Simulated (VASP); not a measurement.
Level of theory: PBE GGA, VASP's PBE PAW potentials (set 64) (plane waves; VASP).

VASP input:

### KPOINTS
```
K-points
0
Monkhorst Pack
2 2 2
0 0 0
```

### POSCAR
```
Mo52Nb
1
    9.4542505158    -0.0000000000     0.0000000000
    0.0000000000     9.4542505158    -0.0000000000
    0.0000000000    -0.0000000000     9.4542505158
Mo Nb
52 1
Direct
 -0.0031090000   0.0000120000  -0.0000270000
  0.3310080000  -0.0022720000  -0.0017870000
  0.6661490000  -0.0015990000  -0.0026410000
 -0.0009810000   0.3312180000   0.0024040000
  0.0028630000  -0.0029290000   0.3345980000
  0.1671290000   0.1691940000   0.1677260000
  0.3336370000   0.3346190000  -0.0007210000
  0.3345680000   0.0020630000   0.3331150000
  0.5027970000   0.1685950000   0.1697360000
  0.6645690000   0.3334670000   0.0028290000
  0.6676160000   0.0022910000   0.3363230000
  0.8313370000   0.1650360000   0.1690370000
  0.0025800000   0.6683070000  -0.0009720000
 -0.0002320000   0.3340350000   0.3333100000
  0.1665270000   0.4995910000   0.1690180000
  0.3313480000   0.6678580000   0.0012920000
  0.0027000000  -0.0029240000   0.6676010000
  0.1675430000   0.1664230000   0.4971620000
  0.4978580000   0.4977060000   0.1657330000
  0.6665680000   0.6679220000   0.0019120000
  0.3318530000   0.0026000000   0.6636370000
  0.4992070000   0.1647600000   0.4990020000
  0.6663120000   0.3333220000   0.3327900000
  0.8315190000   0.4982010000   0.1649670000
  0.6681210000  -0.0005340000   0.6671990000
  0.8332970000   0.1662230000   0.5014910000
  0.0003570000   0.6654140000   0.3363230000
  0.1649200000   0.8310400000   0.1673960000
 -0.0000510000   0.3313220000   0.6641860000
  0.1669180000   0.4986620000   0.4974800000
  0.3332740000   0.6675050000   0.3304000000
  0.5000010000   0.8306890000   0.1685160000
  0.1683050000   0.1651570000   0.8307990000
  0.3359820000   0.3334440000   0.6643400000
  0.6642070000   0.6688360000   0.3336260000
  0.8318160000   0.8338150000   0.1654850000
  0.5018520000   0.1666230000   0.8362870000
  0.6667960000   0.3358920000   0.6650780000
  0.8334700000   0.5000360000   0.5019880000
  0.8306230000   0.1688010000   0.8352650000
 -0.0005950000   0.6637230000   0.6683640000
  0.1678030000   0.8359930000   0.5003820000
  0.1696360000   0.4987830000   0.8323100000
  0.3347990000   0.6679450000   0.6680970000
  0.5025010000   0.8347090000   0.5011570000
  0.5021790000   0.5009210000   0.8320810000
  0.6687540000   0.6650460000   0.6679610000
  0.8335610000   0.8325770000   0.4979590000
  0.8357830000   0.4973350000   0.8352610000
  0.1678320000   0.8330920000   0.8343750000
  0.4986200000   0.8356290000   0.8312920000
  0.8338390000   0.8331020000   0.8344330000
  0.4970700000   0.4979020000   0.5018700000
```

INCAR:
```
# general
SYSTEM =Mo52Nb
PREC   =Normal
ENCUT  =400
LREAL  =Auto
LASPH  =.True.
ISYM   =0

# electronic loop
EDIFF  =1E-5
NELM   =100
NELMIN =4
ALGO   =Fast
LMAXMIX=4

# smearing
ISMEAR =1
SIGMA  =0.1

# functional
GGA    =PE

# ions
IBRION =2
NSW    =60
ISIF   =2
EDIFFG =-0.03

# output
LWAVE  =.False.
LCHARG =.False.
```

POTCAR, in this order: Mo Nb_sv (PBE.64 set). Program: vasp_std.

Output

File OSZICAR:
```
...
RMM:   4    -0.577016597156E+03   -0.21898E-05   -0.47798E-05  1191   0.131E-02
   8 F= -.57701660E+03 E0= -.57701451E+03  d E =-.809671E-02
       N       E                     dE             d eps       ncg     rms          rms(c)
DAV:   1    -0.577017270492E+03   -0.67553E-03   -0.11818E+00  1572   0.225E+00    0.154E-01
RMM:   2    -0.577018514018E+03   -0.12435E-02   -0.17292E-02  1785   0.351E-01    0.115E-01
RMM:   3    -0.577018872697E+03   -0.35868E-03   -0.55505E-03  2564   0.140E-01    0.735E-02
RMM:   4    -0.577018944308E+03   -0.71611E-04   -0.18668E-03  2576   0.584E-02    0.397E-02
RMM:   5    -0.577018978058E+03   -0.33750E-04   -0.57968E-04  2523   0.335E-02    0.196E-02
RMM:   6    -0.577018995819E+03   -0.17761E-04   -0.24316E-04  1859   0.204E-02    0.813E-03
RMM:   7    -0.577019006355E+03   -0.10536E-04   -0.11889E-04  1372   0.133E-02    0.571E-03
RMM:   8    -0.577019011171E+03   -0.48153E-05   -0.50979E-05  1136   0.110E-02
   9 F= -.57701901E+03 E0= -.57701689E+03  d E =-.241401E-02
       N       E                     dE             d eps       ncg     rms          rms(c)
DAV:   1    -0.577019018242E+03   -0.11887E-04   -0.10469E-04  1744   0.153E-02    0.253E-03
RMM:   2    -0.577019018727E+03   -0.48517E-06   -0.50702E-06   895   0.662E-03    0.171E-03
RMM:   3    -0.577019018888E+03   -0.16095E-06   -0.17339E-06   813   0.460E-03    0.107E-03
RMM:   4    -0.577019019001E+03   -0.11301E-06   -0.10534E-06   796   0.334E-03
  10 F= -.57701902E+03 E0= -.57701690E+03  d E =-.242185E-02
       N       E                     dE             d eps       ncg     rms          rms(c)
DAV:   1    -0.577019117285E+03   -0.98397E-04   -0.44643E-01  1584   0.138E+00    0.969E-02
RMM:   2    -0.577019563848E+03   -0.44656E-03   -0.61886E-03  1805   0.212E-01    0.712E-02
RMM:   3    -0.577019699434E+03   -0.13559E-03   -0.20748E-03  2591   0.844E-02    0.441E-02
RMM:   4    -0.577019729718E+03   -0.30284E-04   -0.70011E-04  2511   0.356E-02    0.244E-02
RMM:   5    -0.577019741910E+03   -0.12191E-04   -0.22094E-04  1977   0.199E-02    0.109E-02
RMM:   6    -0.577019748028E+03   -0.61185E-05   -0.80026E-05  1364   0.131E-02
  11 F= -.57701975E+03 E0= -.57701772E+03  d E =-.729027E-03
       N       E                     dE             d eps       ncg     rms          rms(c)
DAV:   1    -0.577019764454E+03   -0.22544E-04   -0.12286E-02  1648   0.230E-01    0.166E-02
RMM:   2    -0.577019774473E+03   -0.10020E-04   -0.14986E-04  1591   0.366E-02    0.116E-02
RMM:   3    -0.577019775371E+03   -0.89794E-06   -0.29972E-05  1001   0.152E-02    0.679E-03
RMM:   4    -0.577019775185E+03    0.18653E-06   -0.95504E-06   913   0.116E-02
  12 F= -.57701978E+03 E0= -.57701774E+03  d E =-.756183E-03
       N       E                     dE             d eps       ncg     rms          rms(c)
DAV:   1    -0.577019524452E+03    0.25092E-03   -0.27084E-01  1578   0.107E+00    0.773E-02
RMM:   2    -0.577019758996E+03   -0.23454E-03   -0.35167E-03  1845   0.159E-01    0.578E-02
RMM:   3    -0.577019835623E+03   -0.76628E-04   -0.12329E-03  2552   0.626E-02    0.353E-02
RMM:   4    -0.577019849994E+03   -0.14371E-04   -0.40098E-04  2425   0.278E-02    0.179E-02
RMM:   5    -0.577019858195E+03   -0.82013E-05   -0.13891E-04  1624   0.158E-02    0.763E-03
RMM:   6    -0.577019862789E+03   -0.45935E-05   -0.55667E-05  1202   0.114E-02
  13 F= -.57701986E+03 E0= -.57701793E+03  d E =-.876041E-04
       N       E                     dE             d eps       ncg     rms          rms(c)
DAV:   1    -0.577019980117E+03   -0.12192E-03   -0.57003E-02  1584   0.494E-01    0.357E-02
RMM:   2    -0.577020022478E+03   -0.42361E-04   -0.67300E-04  1718   0.724E-02    0.262E-02
RMM:   3    -0.577020032538E+03   -0.10060E-04   -0.19817E-04  2140   0.292E-02    0.158E-02
RMM:   4    -0.577020033391E+03   -0.85287E-06   -0.66248E-05  1368   0.140E-02
  14 F= -.57702003E+03 E0= -.57701805E+03  d E =-.258206E-03
       N       E                     dE             d eps       ncg     rms          rms(c)
DAV:   1    -0.577019940811E+03    0.91727E-04   -0.11871E-01  1584   0.707E-01    0.510E-02
RMM:   2    -0.577020019181E+03   -0.78370E-04   -0.12960E-03  1811   0.963E-02    0.384E-02
RMM:   3    -0.577020044064E+03   -0.24883E-04   -0.45758E-04  2458   0.373E-02    0.231E-02
RMM:   4    -0.577020047534E+03   -0.34700E-05   -0.15548E-04  1851   0.183E-02    0.109E-02
RMM:   5    -0.577020049969E+03   -0.24349E-05   -0.49817E-05  1214   0.113E-02
  15 F= -.57702005E+03 E0= -.57701814E+03  d E =-.165780E-04
       N       E                     dE             d eps       ncg     rms          rms(c)
DAV:   1    -0.577020125075E+03   -0.77541E-04   -0.29506E-02  1584   0.353E-01    0.256E-02
RMM:   2    -0.577020140260E+03   -0.15185E-04   -0.28513E-04  1665   0.497E-02    0.186E-02
RMM:   3    -0.577020143459E+03   -0.31991E-05   -0.85030E-05  1520   0.207E-02    0.115E-02
RMM:   4    -0.577020142719E+03    0.74001E-06   -0.25733E-05   990   0.139E-02
  16 F= -.57702014E+03 E0= -.57701820E+03  d E =-.109328E-03
       N       E                     dE             d eps       ncg     rms          rms(c)
DAV:   1    -0.577020145163E+03   -0.17042E-05   -0.80547E-04  1792   0.593E-02    0.428E-03
RMM:   2    -0.577020145582E+03   -0.41918E-06   -0.89943E-06   901   0.103E-02    0.307E-03
RMM:   3    -0.577020145553E+03    0.29060E-07   -0.14975E-06   859   0.545E-03    0.183E-03
RMM:   4    -0.577020145481E+03    0.71814E-07   -0.58017E-07   761   0.258E-03
  17 F= -.57702015E+03 E0= -.57701820E+03  d E =-.112090E-03
       N       E                     dE             d eps       ncg     rms          rms(c)
DAV:   1    -0.577019980271E+03    0.16528E-03   -0.94649E-02  1578   0.618E-01    0.449E-02
RMM:   2    -0.577020015201E+03   -0.34930E-04   -0.76498E-04  1852   0.693E-02    0.343E-02
RMM:   3    -0.577020031778E+03   -0.16577E-04   -0.33583E-04  2342   0.282E-02    0.198E-02
RMM:   4    -0.577020032503E+03   -0.72450E-06   -0.10298E-04  1619   0.163E-02    0.699E-03
RMM:   5    -0.577020034889E+03   -0.23863E-05   -0.35382E-05  1098   0.108E-02
  18 F= -.57702003E+03 E0= -.57701811E+03  d E =0.110592E-03
       N       E                     dE             d eps       ncg     rms          rms(c)
DAV:   1    -0.577020179346E+03   -0.14684E-03   -0.35998E-02  1584   0.382E-01    0.277E-02
RMM:   2    -0.577020185892E+03   -0.65459E-05   -0.23508E-04  1670   0.449E-02    0.205E-02
RMM:   3    -0.577020187948E+03   -0.20564E-05   -0.86879E-05  1540   0.189E-02    0.122E-02
RMM:   4    -0.577020186778E+03    0.11709E-05   -0.28685E-05  1006   0.137E-02
  19 F= -.57702019E+03 E0= -.57701825E+03  d E =-.412964E-04
       N       E                     dE             d eps       ncg     rms          rms(c)
DAV:   1    -0.577020073719E+03    0.11423E-03   -0.60867E-02  1578   0.489E-01    0.371E-02
RMM:   2    -0.577020088252E+03   -0.14533E-04   -0.45565E-04  1876   0.541E-02    0.291E-02
RMM:   3    -0.577020093041E+03   -0.47883E-05   -0.17205E-04  2076   0.222E-02    0.173E-02
RMM:   4    -0.577020091296E+03    0.17444E-05   -0.55922E-05  1260   0.134E-02
  20 F= -.57702009E+03 E0= -.57701817E+03  d E =0.954814E-04
       N       E                     dE             d eps       ncg     rms          rms(c)
DAV:   1    -0.577020219219E+03   -0.12618E-03   -0.29215E-02  1584   0.339E-01    0.254E-02
RMM:   2    -0.577020222716E+03   -0.34962E-05   -0.18465E-04  1749   0.381E-02    0.192E-02
RMM:   3    -0.577020222466E+03    0.24976E-06   -0.55727E-05  1287   0.156E-02    0.117E-02
RMM:   4    -0.577020220738E+03    0.17283E-05   -0.20118E-05   904   0.125E-02
  21 F= -.57702022E+03 E0= -.57701829E+03  d E =-.339600E-04
```

OUTCAR:
```
------------------------ aborting loop because EDIFF is reached ----------------------------------------
  FORCE on cell =-STRESS in cart. coord.  units (eV):
  Direction    XX          YY          ZZ          XY          YZ          ZX
  --------------------------------------------------------------------------------------
  Total      -10.2938354    -10.2798698    -10.2680117     -0.6402781     -0.5961188     -0.5312600
  in kB      -19.5167045    -19.4902261    -19.4677437     -1.2139419     -1.1302177     -1.0072479
  external PRESSURE =     -19.4915581 kB  Pullay stress =       0.0000000 kB
  volume of cell :      845.05
      direct lattice vectors                 reciprocal lattice vectors
     9.454250516  0.000000000  0.000000000     0.105772530  0.000000000  0.000000000
     0.000000000  9.454250516  0.000000000     0.000000000  0.105772530  0.000000000
     0.000000000  0.000000000  9.454250516     0.000000000  0.000000000  0.105772530
 POSITION                                       TOTAL-FORCE (eV/Angst)
 -----------------------------------------------------------------------------------
      0.00958      0.00704      0.00994        -0.003364     -0.002954      0.001709
      3.16096      0.00432      0.00780         0.003912      0.001814     -0.000575
      6.29892      0.00474      0.00912         0.002111     -0.000791     -0.001087
      0.00659      3.15856      0.00763         0.000750      0.001899      0.003246
      0.00726      0.00387      3.16222        -0.004849     -0.000052     -0.004021
      1.58861      1.58604      1.58885         0.002236      0.002546      0.004860
      3.15772      3.15546      0.04602         0.002469      0.004762      0.005130
      3.15823      0.04156      3.15884         0.003359      0.001419      0.000764
      4.71706      1.58137      1.58528        -0.004568      0.004391     -0.004772
      6.30279      3.15108      0.00060         0.007353     -0.005083     -0.001029
      6.30307      9.45414      3.15163        -0.015141      0.002950      0.006722
      7.87943      1.57547      1.57712         0.000263      0.008676      0.001095
      0.00826      6.29561      0.00859        -0.002096      0.002570      0.005970
      0.04529      3.15511      3.15875         0.000627      0.002548     -0.000582
      1.58397      4.71380      1.58534         0.000510      0.001825     -0.000686
      3.15188      6.30223      0.00095        -0.004308     -0.005546     -0.004574
      0.00779      0.00481      6.30001        -0.000647     -0.000897     -0.002019
      1.58425      1.58171      4.71711         0.004610     -0.002419      0.001037
      4.72719      4.72696      1.57566         0.006900      0.022536     -0.015599
      6.29949      6.29620      0.00988        -0.001857     -0.002446     -0.003864
      3.15148      0.00010      6.30294         0.008842     -0.027019     -0.003029
      4.73017      1.57076      4.73059         0.000078     -0.006345      0.006999
      6.30309      3.12647      3.12955         0.001014     -0.001204      0.007925
      7.88293      4.72567      1.57489        -0.000476      0.001800     -0.003426
      6.30059      0.00284      6.30129         0.000314     -0.004006     -0.000131
      7.88482      1.57053      4.72973         0.000889      0.000747      0.002957
      0.00082      6.30209      3.15220        -0.009575     -0.004382     -0.003660
      1.57744      7.87780      1.57761        -0.006923      0.003195      0.004796
      0.00044      3.15098      6.30322         0.002959      0.006914     -0.000345
      1.57483      4.72681      4.72785         0.004159      0.004242      0.007176
      3.12903      6.30007      3.12993        -0.000181      0.001156      0.000180
      4.72763      7.87957      1.57538         0.002843     -0.001251      0.000038
      1.57662      1.57574      7.87947         0.006438      0.004289     -0.007240
      3.12904      3.12660      6.30385         0.001594     -0.002574      0.003085
      6.30844      6.30686      3.14576         0.006507     -0.001789      0.006002
      7.87669      7.87362      1.58331         0.001054      0.005230     -0.004868
      4.72913      1.57060      7.88589         0.001984     -0.003544     -0.000637
      6.31014      3.14049      6.31120        -0.001233      0.000773     -0.002815
      7.87521      4.72476      4.72770        -0.001606     -0.003967     -0.001588
      7.87810      1.57664      7.87824        -0.003537     -0.004457      0.002824
      0.00826      6.29634      6.30034         0.001745      0.001290     -0.000122
      1.57476      7.88020      4.72853        -0.003049      0.000976      0.000830
      1.57417      4.72561      7.88427        -0.005755      0.002163     -0.001234
      3.14442      6.30721      6.31004        -0.002941      0.001851      0.000057
      4.72773      7.87164      4.72806        -0.001630     -0.005779     -0.000362
      4.72673      4.72524      7.87631         0.005048     -0.000268     -0.001780
      6.31504      6.31106      6.31587        -0.000786      0.000849     -0.001097
      7.88270      7.87909      4.71960        -0.000279      0.000562     -0.004607
      7.88285      4.71400      7.88333        -0.003540     -0.004485      0.003067
      1.58160      7.87442      7.87776        -0.002854      0.002087     -0.001727
      4.71768      7.87962      7.88381        -0.000074     -0.003276      0.001451
      7.87366      7.86978      7.87494        -0.002987     -0.005034     -0.002519
      4.67484      4.67047      4.67632         0.003687      0.003509      0.002075
 -----------------------------------------------------------------------------------
    total drift:                               -0.212179      0.175968     -0.340904
  FREE ENERGIE OF THE ION-ELECTRON SYSTEM (eV)
  ---------------------------------------------------
  free  energy   TOTEN  =      -577.0202207376 eV

  energy  without entropy=     -577.0144261093  energy(sigma->0) =     -577.01828919

 reached required accuracy - stopping structural energy minimisation
```
(Selected blocks of OUTCAR.)

### CONTCAR
```
Mo52Nb
   1.00000000000000
     9.4542505158000001    0.0000000000000000    0.0000000000000000
     0.0000000000000000    9.4542505158000001    0.0000000000000000
     0.0000000000000000    0.0000000000000000    9.4542505158000001
  Mo              Nb
    52     1
Direct
     0.0010133832078919    0.0007446633316262    0.0010512265314784
     0.3343429290081859    0.0004569211410534    0.0008253316578143
     0.6662523007145902    0.0005012609787657    0.0009644005741362
     0.0006968971234311    0.3340888312853349    0.0008075014105634
     0.0007680314954317    0.0004093303558552    0.3344762304160081
     0.1680311646476031    0.1677598695184696    0.1680562536475063
     0.3340002013820501    0.3337611719426076    0.0048676300674082
     0.3340535621670694    0.0043959238500756    0.3341188211043185
     0.4989349380987532    0.1672650796960315    0.1676788419774110
     0.6666624853558222    0.3332978828164533    0.0000632586746512
     0.6666919626475603    0.9999880361421595    0.3333562391209370
     0.8334274439013230    0.1666410541483407    0.1668162385006612
     0.0008740223459770    0.6659024286304377    0.0009087173261017
     0.0047899366821267    0.3337244850026351    0.3341087848770992
     0.1675407630709333    0.4985909103255638    0.1676852568130142
     0.3333821687412408    0.6666026032278940    0.0001008310978042
     0.0008242869486362    0.0005088458872043    0.6663682501458923
     0.1675705006441349    0.1673019434733096    0.4989409802892215
     0.5000071118815783    0.4999823629044500    0.1666620643711410
     0.6663133890783653    0.6659653788789617    0.0010447033052020
     0.3333402909725705    0.0000100821562786    0.6666780240096253
     0.5003220684512177    0.1661427932578693    0.5003666266281525
     0.6666934008419513    0.3306949001355809    0.3310208361108060
     0.8337979127773287    0.4998465603655131    0.1665795826123209
     0.6664290229341153    0.0003007744802307    0.6665035878336257
     0.8339969866727264    0.1661189224014715    0.5002751857872285
     0.0000864808690533    0.6665878851404285    0.3334162354966014
     0.1668500397144518    0.8332552559791880    0.1668678000256316
     0.0000466109515189    0.3332869875832034    0.6667080550823189
     0.1665738540083922    0.4999667706782919    0.5000765170191673
     0.3309654645703700    0.6663739093476597    0.3310601374263125
     0.5000538556477775    0.8334417990089997    0.1666322139340844
     0.1667635778594679    0.1666699485892960    0.8334311521783984
     0.3309664463729368    0.3307080660715564    0.6667738644247816
     0.6672601508834418    0.6670928184342315    0.3327352582905884
     0.8331377587622379    0.8328127631521490    0.1674709124640467
     0.5002117424922319    0.1661264289593213    0.8341102722348205
     0.6674398765627998    0.3321774077109892    0.6675518001745910
     0.8329809702919186    0.4997501198541033    0.5000603465768989
     0.8332864884396441    0.1667650839480702    0.8333018159301981
     0.0008733071248433    0.6659798814532240    0.6664026642970844
     0.1665660320047476    0.8335086448880810    0.5001482161021717
     0.1665038463754004    0.4998399881166109    0.8339388162697652
     0.3325927725395369    0.6671294668411235    0.6674288336122220
     0.5000636535541519    0.8326033315270421    0.5000987803804301
     0.4999583116208454    0.4998001183393990    0.8330967745836746
     0.6679573784826295    0.6675370725945672    0.6680456907091235
     0.8337726330503815    0.8333908015604653    0.4992042155460917
     0.8337890874538176    0.4986116822142347    0.8338396236463571
     0.1672902186571735    0.8328978442191863    0.8332507326266992
     0.4990013659944130    0.8334468275071556    0.8338905698018280
     0.8328167991997806    0.8324062673945742    0.8329520290443884
     0.4944701147234180    0.4940078125526903    0.4946262672315869
```

OUTCAR:
```
 val. band max:        6.7503884465   @ k =   0.2500   0.2500   0.2500

 cond. band min:       6.8106775916   @ k =   0.2500  -0.2500   0.2500


 Fermi energy:         6.7589126991

 k-point     1 :       0.2500    0.2500    0.2500
  band No.  band energies     occupation
      1     -48.0379      2.00000
      2     -24.1473      2.00000
      3     -24.1464      2.00000
      4     -24.1464      2.00000
      5       0.0309      2.00000
      6       1.0000      2.00000
      7       1.0002      2.00000
      8       1.1262      2.00000
      9       1.6333      2.00000
     10       1.6334      2.00000
     11       1.6761      2.00000
     12       1.6762      2.00000
     13       1.7118      2.00000
     14       1.7555      2.00000
     15       1.7556      2.00000
     16       1.8087      2.00000
     17       1.8509      2.00000
     18       1.8512      2.00000
     19       1.8770      2.00000
     20       2.1098      2.00000
     21       2.1383      2.00000
     22       2.1387      2.00000
     23       2.2120      2.00000
     24       2.2125      2.00000
     25       2.2456      2.00000
     26       2.2635      2.00000
     27       2.2976      2.00000
     28       2.2980      2.00000
     29       2.4058      2.00000
     30       2.4061      2.00000
     31       2.4601      2.00000
     32       2.4752      2.00000
     33       2.4857      2.00000
     34       2.4859      2.00000
     35       2.4965      2.00000
     36       2.5303      2.00000
     37       2.5428      2.00000
     38       2.5431      2.00000
     39       2.5793      2.00000
     40       2.5795      2.00000
     41       2.6121      2.00000
     42       2.6674      2.00000
     43       2.6911      2.00000
     44       2.6912      2.00000
     45       2.7118      2.00000
     46       2.7492      2.00000
     47       2.7494      2.00000
     48       2.7969      2.00000
     49       2.7970      2.00000
     50       2.8498      2.00000
     51       2.8706      2.00000
...
```

The cell is a supercell with a defect, built from Mo (bcc): Nb into a Mo vacancy. The run is not spin-polarised, so no state with unpaired spins was tried.
